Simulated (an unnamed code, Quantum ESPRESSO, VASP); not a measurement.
## MgWF₆ (P1, 8 atoms in the cell) computed with different codes at matched settings

Self-consistent single point, at a second geometry (atoms moved at random). First geometry:

```yaml
crystal:
  lattice:
    - [2.56967, 1.48360, 4.65800]
    - [-2.56967, 1.48360, 4.65800]
    - [0.00000, -2.96720, 4.65800]
  atoms:
    - { symbol: Mg, position: [0.50000, 0.50000, 0.50000] }
    - { symbol: W, position: [0.00000, 0.00000, 0.00000] }
    - { symbol: F, position: [0.24539, 0.63491, 0.86538] }
    - { symbol: F, position: [0.75461, 0.36509, 0.13462] }
    - { symbol: F, position: [0.86538, 0.24539, 0.63491] }
    - { symbol: F, position: [0.13462, 0.75461, 0.36509] }
    - { symbol: F, position: [0.63491, 0.86538, 0.24539] }
    - { symbol: F, position: [0.36509, 0.13462, 0.75461] }
```
Second geometry:
```yaml
crystal:
  lattice:
    - [2.56967, 1.48360, 4.65800]
    - [-2.56967, 1.48360, 4.65800]
    - [0.00000, -2.96720, 4.65800]
  atoms:
    - { symbol: Mg, position: [0.50726, 0.50084, 0.48960] }
    - { symbol: W, position: [0.99484, 0.00239, 0.99825] }
    - { symbol: F, position: [0.23091, 0.63611, 0.87239] }
    - { symbol: F, position: [0.75865, 0.35813, 0.13446] }
    - { symbol: F, position: [0.87311, 0.22587, 0.64541] }
    - { symbol: F, position: [0.12427, 0.76414, 0.36318] }
    - { symbol: F, position: [0.64077, 0.87799, 0.23874] }
    - { symbol: F, position: [0.37019, 0.13454, 0.75798] }
```
The runs started spin-polarised and ended ferromagnetic.

Shared settings, as the unnamed code writes them: kpoints.mp_grid.grid = 3 3 3; scf.occupations.method = fermi_dirac; scf.occupations.width = 0.01 eV. Potentials and cutoffs stand in the table.

```csv
code,model,ΔF from the first geometry (meV/atom),pressure (GPa),largest force (eV/Å),size of the net moment (μB/atom),cutoff
Quantum ESPRESSO,"PBEsol, PseudoDojo standard norm-conserving (PBESOL) pseudopotentials",17.8,2.35,2.444,0.25,85 Ry
VASP,"PBEsol, VASP's PBE PAW potentials (set 64)",25.3,-6.72,2.672,0.25,400 eV
```

Size of the force on each atom (eV/Å): Sizes of forces hide their directions.

| code | Mg1 | W2 | F3 | F4 | F5 | F6 | F7 | F8 |
|---|---|---|---|---|---|---|---|---|
| Quantum ESPRESSO | 0.479 | 2.444 | 0.510 | 0.626 | 1.510 | 0.320 | 1.612 | 0.563 |
| VASP | 0.480 | 2.672 | 0.760 | 0.915 | 1.878 | 0.539 | 2.010 | 0.395 |

Spin-orbit coupling is off. With one magnetic atom in the cell only a parallel order is possible.

The spread over the programs that give each value: ΔF from the first geometry within 7.5 meV/atom; pressure within 9.07 GPa; largest force within 0.228 eV/Å; size of the net moment within 0.00 μB/atom.

VASP's pressure lies 9.07 GPa below Quantum ESPRESSO's.

The shared mesh is coarse (it stands for a supercell whose shortest vector is 15 Å), so the values are not converged in it.

VASP's run is marked for a possible Pulay error in its stress at this cutoff; no cutoff test was made. Its forces and ΔF may suffer from the low cutoff too, and the potentials also differ, so the gaps between the two rows are no measure of the codes themselves.

The starting cell comes from a database of computed structures (which also holds hypothetical and non-ambient phases and stackings), without a prior relaxation at this level. For this run, on top of that: atoms moved at random.

Keys are those of the unnamed code.
